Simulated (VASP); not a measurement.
Calculation: PBE GGA, VASP's PBE PAW potentials (set 64) (plane waves; VASP).

Input for VASP

### POSCAR
```
MgB2
1
    1.5410674568    -2.6558606060     0.0000000000
    1.5410674568     2.6558606060     0.0000000000
    0.0000000000     0.0000000000     3.5031296128
Mg B
1 2
Direct
  0.0000000000   0.0000000000   0.0000000000
  0.3333330000   0.6666670000   0.5000000000
  0.6666670000   0.3333330000   0.5000000000
```

KPOINTS:
```
Automatic
0
Gamma
 10 10 8
0 0 0
```

INCAR:
```
SYSTEM  =  MgB2
PREC  =  Accurate; ENCUT  =  600; LREAL  =  .FALSE.
LASPH  =  .TRUE.
EDIFF  =  1E-7; NELM  =  100; ALGO  =  Normal
ISMEAR  =  1; SIGMA  =  0.1
GGA  =  PE
ISIF  =  2
LWAVE  =  .FALSE.; LCHARG  =  .FALSE.
```

POTCAR, in this order: Mg B (PBE.64 set). Program: vasp_std.

The run wrote:

**OUTCAR**
```
 ion  position               nearest neighbor table
   1  0.000  0.000  0.000-   2 2.49   3 2.49   2 2.49   3 2.49   3 2.50   3 2.50   2 2.50   2 2.50
                             3 2.50   3 2.50   2 2.50   2 2.50
   2  0.333  0.667  0.500-   3 1.77   3 1.78   3 1.78   1 2.49   1 2.49   1 2.50   1 2.50   1 2.50
                             1 2.50
   3  0.667  0.333  0.500-   2 1.77   2 1.78   2 1.78   1 2.49   1 2.49   1 2.50   1 2.50   1 2.50
                             1 2.50
  LATTYP: Found a base centered orthorhombic cell.
 ALAT       =     3.0821349136
 B/A-ratio  =     1.7233902347
 C/A-ratio  =     1.1365919115
 Subroutine PRICEL returns:
 Original cell was already a primitive cell.
 Subroutine GETGRP returns: Found  8 space group operations
The static configuration has the point symmetry D_2h.
The dynamic configuration has the point symmetry D_2h.
 Subroutine INISYM returns: Found  8 space group operations
 Subroutine IBZKPT returns following result:
 Found    155 irreducible k-points:

 Following reciprocal coordinates:
            Coordinates               Weight
  0.000000  0.000000  0.000000      1.000000
  0.100000 -0.000000  0.000000      4.000000
  0.200000 -0.000000  0.000000      4.000000
  0.300000  0.000000  0.000000      4.000000
  0.400000 -0.000000  0.000000      4.000000
  0.500000  0.000000  0.000000      2.000000
  0.100000  0.100000  0.000000      2.000000
  0.200000  0.100000  0.000000      4.000000
  0.300000  0.100000  0.000000      4.000000
  0.400000  0.100000  0.000000      4.000000
  0.500000  0.100000  0.000000      4.000000
 -0.400000  0.100000  0.000000      4.000000
 -0.300000  0.100000  0.000000      4.000000
 -0.200000  0.100000  0.000000      4.000000
 -0.100000  0.100000  0.000000      2.000000
  0.200000  0.200000  0.000000      2.000000
  0.300000  0.200000  0.000000      4.000000
  0.400000  0.200000  0.000000      4.000000
  0.500000  0.200000  0.000000      4.000000
 -0.400000  0.200000  0.000000      4.000000
 -0.300000  0.200000  0.000000      4.000000
 -0.200000  0.200000  0.000000      2.000000
  0.300000  0.300000  0.000000      2.000000
  0.400000  0.300000  0.000000      4.000000
  0.500000  0.300000  0.000000      4.000000
 -0.400000  0.300000  0.000000      4.000000
 -0.300000  0.300000  0.000000      2.000000
  0.400000  0.400000  0.000000      2.000000
  0.500000  0.400000  0.000000      4.000000
 -0.400000  0.400000  0.000000      2.000000
  0.500000  0.500000  0.000000      1.000000
  0.000000  0.000000  0.125000      2.000000
  0.100000 -0.000000  0.125000      8.000000
  0.200000 -0.000000  0.125000      8.000000
  0.300000  0.000000  0.125000      8.000000
  0.400000 -0.000000  0.125000      8.000000
  0.500000  0.000000  0.125000      4.000000
  0.100000  0.100000  0.125000      4.000000
  0.200000  0.100000  0.125000      8.000000
  0.300000  0.100000  0.125000      8.000000
   k-points           NKPTS =    155   k-points in BZ     NKDIM =    155   number of bands    NBANDS=      8
   number of dos      NEDOS =    301   number of ions     NIONS =      3
   total plane-waves  NPLWV =  21952
   dimension x,y,z NGX =    28 NGY =   28 NGZ =   28
   dimension x,y,z NGXF=    56 NGYF=   56 NGZF=   56
   ions per type =               1   2
   PREC   = accura    normal or accurate (medium, high low for compatibility)
   ISTART =      0    job   : 0-new  1-cont  2-samecut
   ICHARG =      2    charge: 1-file 2-atom 10-const
   ISPIN  =      1    spin polarized calculation?
   LNONCOLLINEAR =      F non collinear calculations
   LSORBIT =      F    spin-orbit coupling
   INIWAV =      1    electr: 0-lowe 1-rand  2-diag
...
```

OSZICAR:
```
       N       E                     dE             d eps       ncg     rms          rms(c)
DAV:   1     0.906571330213E+01    0.90657E+01   -0.43014E+03  2584   0.952E+02
DAV:   2    -0.166478116082E+02   -0.25714E+02   -0.24568E+02  3480   0.120E+02
DAV:   3    -0.170168071311E+02   -0.36900E+00   -0.36619E+00  3384   0.172E+01
DAV:   4    -0.170174489266E+02   -0.64180E-03   -0.64172E-03  3680   0.613E-01
DAV:   5    -0.170174494878E+02   -0.56123E-06   -0.56088E-06  3392   0.128E-02    0.526E+00
DAV:   6    -0.155889147235E+02    0.14285E+01   -0.23676E+00  2816   0.850E+00    0.256E+00
DAV:   7    -0.153277830545E+02    0.26113E+00   -0.12916E+00  2984   0.615E+00    0.745E-01
DAV:   8    -0.153268382821E+02    0.94477E-03   -0.75157E-02  2696   0.191E+00    0.307E-01
DAV:   9    -0.153226077323E+02    0.42305E-02   -0.13396E-02  2696   0.654E-01    0.549E-02
DAV:  10    -0.153225781596E+02    0.29573E-04   -0.11101E-03  3456   0.211E-01    0.256E-02
DAV:  11    -0.153225527939E+02    0.25366E-04   -0.13449E-04  2736   0.734E-02    0.176E-03
DAV:  12    -0.153225529188E+02   -0.12489E-06   -0.13274E-06  3432   0.107E-02    0.634E-04
DAV:  13    -0.153225529359E+02   -0.17120E-07   -0.24092E-08  2496   0.127E-03
   1 F= -.15322553E+02 E0= -.15322633E+02  d E =0.241154E-03
```

File OUTCAR:
```
------------------------ aborting loop because EDIFF is reached ----------------------------------------
  FORCE on cell =-STRESS in cart. coord.  units (eV):
  Direction    XX          YY          ZZ          XY          YZ          ZX
  --------------------------------------------------------------------------------------
  Total       -0.0159056      0.3323863      0.0451996     -0.0000000      0.0000000      0.0000000
  in kB       -0.8886836     18.5712276      2.5254127     -0.0000000      0.0000000      0.0000000
  external PRESSURE =       6.7359856 kB  Pullay stress =       0.0000000 kB
  volume of cell :       28.68
      direct lattice vectors                 reciprocal lattice vectors
     1.541067457 -2.655860606  0.000000000     0.324450431 -0.188262893  0.000000000
     1.541067457  2.655860606  0.000000000     0.324450431  0.188262893  0.000000000
     0.000000000  0.000000000  3.503129613     0.000000000  0.000000000  0.285459035
 POSITION                                       TOTAL-FORCE (eV/Angst)
 -----------------------------------------------------------------------------------
      0.00000      0.00000      0.00000         0.000000      0.000000      0.000000
      1.54107      0.88529      1.75156         0.000000      0.014108      0.000000
      1.54107     -0.88529      1.75156         0.000000     -0.014108      0.000000
 -----------------------------------------------------------------------------------
    total drift:                               -0.000000     -0.000000      0.000000
  FREE ENERGIE OF THE ION-ELECTRON SYSTEM (eV)
  ---------------------------------------------------
  free  energy   TOTEN  =       -15.3225529359 eV

  energy  without entropy=      -15.3227940903  energy(sigma->0) =      -15.32263332
```
(Selected blocks of OUTCAR.)

File OUTCAR:
```
 val. band max:        5.3866928845   @ k =   0.1000  -0.0000   0.1250

 cond. band min:       5.4066846713   @ k =   0.3000   0.2000   0.0000


 Fermi energy:         5.4024057377

 k-point     1 :       0.0000    0.0000    0.0000
  band No.  band energies     occupation
      1      -7.1292      2.00000
      2       2.4180      2.00000
      3       5.7087     -0.00013
      4       5.7379     -0.00002
      5       7.0688     -0.00000
      6      11.6570      0.00000
      7      11.7257      0.00000
      8      13.5317      0.00000

 k-point     2 :       0.1000   -0.0000    0.0000
  band No.  band energies     occupation
      1      -6.9550      2.00000
      2       2.5876      2.00000
      3       4.8522      2.00000
      4       5.3365      1.88914
      5       7.2233     -0.00000
      6      11.5649      0.00000
      7      12.4556      0.00000
      8      13.9054      0.00000

 k-point     3 :       0.2000   -0.0000    0.0000
  band No.  band energies     occupation
      1      -6.4354      2.00000
      2       2.9815      2.00000
      3       3.0907      2.00000
      4       4.5500      2.00000
      5       7.6939      0.00000
      6      11.0585      0.00000
      7      13.1938      0.00000
      8      14.2673      0.00000

 k-point     4 :       0.3000    0.0000    0.0000
  band No.  band energies     occupation
      1      -5.5797      2.00000
      2       0.9005      2.00000
      3       3.8286      2.00000
      4       3.9010      2.00000
      5       8.4058      0.00000
      6      10.5485      0.00000
      7      11.2373      0.00000
      8      14.4125      0.00000

 k-point     5 :       0.4000   -0.0000    0.0000
  band No.  band energies     occupation
      1      -4.4103      2.00000
      2      -1.0696      2.00000
      3       3.3553      2.00000
      4       4.9136      2.00000
      5       9.0792      0.00000
      6       9.4105      0.00000
      7      10.4436      0.00000
...
```

The compound is MgB2 in the AlB2 type structure. This cell was strained or had an atom moved on purpose.
